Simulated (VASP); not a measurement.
Write the native input for VASP 6.6.1 that does the following.

* Task: relaxation of cell and atoms
* Functional: r2SCAN
* Potentials or basis: VASP PAW PBE potentials, release 64 (Tl_d, B)
* Cutoff: 600 eV
* k mesh: 8 × 8 × 8
* Occupations: gaussian, width 0.05 eV
* Spin: no spin polarisation
* Further INCAR settings: ALGO = Normal; EDIFF = 1e-07; IBRION = 2; EDIFFG = -0.01; NSW = 60; ISIF = 3

The structure of TlB lies in POSCAR:

```
TlB
1.0
    0.0000000000      2.9122838200      2.9122838200
    2.9122838200      0.0000000000      2.9122838200
    2.9122838200      2.9122838200      0.0000000000
Tl B
1 1
Direct
    0.7500000000      0.7500000000      0.7500000000
    0.0000000000      0.0000000000      0.0000000000
```

The cell was built by a generator and needn't be a form met in nature.

These files were run (other wordings do the same):

INCAR

```
SYSTEM = TlB
ALGO     = Normal         ! electronic algorithm
EDIFF    = 1E-7           ! SCF threshold, eV
EDIFFG   = -0.01          ! ionic threshold
ENCUT    = 600            ! plane-wave cutoff, eV
IBRION   = 2              ! ionic algorithm
ISIF     = 3              ! what is computed and relaxed
ISMEAR   = 0              ! smearing method
LASPH    = .TRUE.         ! aspherical terms in the spheres
LCHARG   = .FALSE.        ! write CHGCAR
LMIXTAU  = .TRUE.       
LREAL    = .FALSE.        ! projectors in reciprocal space
LWAVE    = .FALSE.        ! write WAVECAR
METAGGA  = R2SCAN         ! meta-GGA
NELM     = 80             ! most SCF steps
NSW      = 60             ! ionic steps
PREC     = Accurate       ! precision mode
SIGMA    = 0.05           ! smearing width, eV
```

KPOINTS

```
k-points
0
G
  8 8 8
  0 0 0
```

Potentials or basis: VASP PAW PBE potentials, release 64 (Tl_d, B).

Command:

```bash
$ cat potpaw_PBE.64/Tl_d/POTCAR potpaw_PBE.64/B/POTCAR > POTCAR
$ mpirun -np 1 vasp_std > vasp.out
```

Results of the run:

```yaml
Relaxed_volume: 20.17 Å³/atom
Relaxed_cell: a = 3.850 Å, b = 3.850 Å, c = 3.850 Å, α = 60.00°, β = 60.00°, γ = 60.00°
Space_group_after_relaxing_to_0.05_Å: F-43m (No. 216)
Energy_gained_by_relaxing: 134.1 meV/atom
Ionic_steps: 5
Pressure_after_relaxing: 0.0 GPa
Band_gap_on_the_k_mesh: none (metal or under the smearing width)
```

Caveat: the volume moved by over 15 % at a fixed basis, so the end points are rough; the PAW data sets were made with another functional, which shifts forces and pressure a little.

Wall time 4.9 min on 1 thread of Intel(R) Xeon(R) Platinum 8375C CPU @ 2.90GHz (Ice Lake), on a shared host, peak memory 0.23 GiB.
